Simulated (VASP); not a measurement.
Wanted: the native input for a VASP 6.6.1 run.

* Task: relaxation of cell and atoms
* Functional: PBE
* Potentials or basis: VASP PAW PBE potentials, release 64 (Mg, Te, S)
* Cutoff: 520 eV
* k mesh: 6 × 6 × 4
* Occupations: gaussian, width 0.03 eV
* Spin: no spin polarisation
* Further INCAR settings: ALGO = Normal; EDIFF = 1e-07; IBRION = 2; POTIM = 0.3; EDIFFG = -0.005; NSW = 60; ISIF = 3

The structure of Mg2TeS lies in POSCAR:

```
Mg2TeS                                  
1.0
    4.3175712986     -0.0000000000      0.0000000000
   -2.1587856443      3.7391264272     -0.0000000000
   -0.0000000000      0.0000000000      7.0105092145
  Mg              Te              S             
     2     1     1
Direct
     0.3333333300000021    0.6666666699999979    0.5311814162886680
     0.0000000000000000    0.0000000000000000    0.9673033998639976
     0.0000000000000000    0.0000000000000000    0.3700580798937790
     0.3333333300000021    0.6666666699999979    0.8817072839535645
```

The cell was built by a generator and needn't be a form met in nature.

These files were run (other wordings do the same):

INCAR

```
SYSTEM = Mg2TeS
PREC = Accurate
ENCUT = 520
EDIFF = 1E-7
ISMEAR = 0
SIGMA = 0.03
LREAL = .False.
LASPH = .True.
NELM = 120
ALGO = Normal
ISIF = 3
LWAVE = .False.
LCHARG = .False.
GGA = PE
IBRION = 2
NSW = 60
EDIFFG = -0.005
POTIM = 0.3
```

KPOINTS

```
Automatic mesh
0
Gamma
  6 6 4
  0 0 0
```

Potentials or basis: VASP PAW PBE potentials, release 64 (Mg, Te, S).

Launch:

```bash
$ cat potpaw_PBE.64/Mg/POTCAR potpaw_PBE.64/Te/POTCAR potpaw_PBE.64/S/POTCAR > POTCAR
$ mpirun -np 1 vasp_std > vasp.out
```

Results of the run:

```json
{"Relaxed volume": "28.30 Å³/atom", "Relaxed cell": "a = 4.317 Å, b = 4.317 Å, c = 7.015 Å, α = 90.00°, β = 90.00°, γ = 120.00°", "Space group after relaxing (to 0.05 Å)": "P3m1 (No. 156)", "Energy gained by relaxing": "0.0 meV/atom", "Ionic steps": "6", "Pressure after relaxing": "0.0 GPa", "Largest force after relaxing": "0.004 eV/Å", "Band gap on the k mesh": "1.49 eV, direct"}
```

Caveat: spin-orbit coupling is left out, which moves the levels of the heavy elements.

Run time: 45 s on 1 thread of Intel(R) Xeon(R) 6975P-C (Granite Rapids) (shared host), peak memory 0.25 GiB.
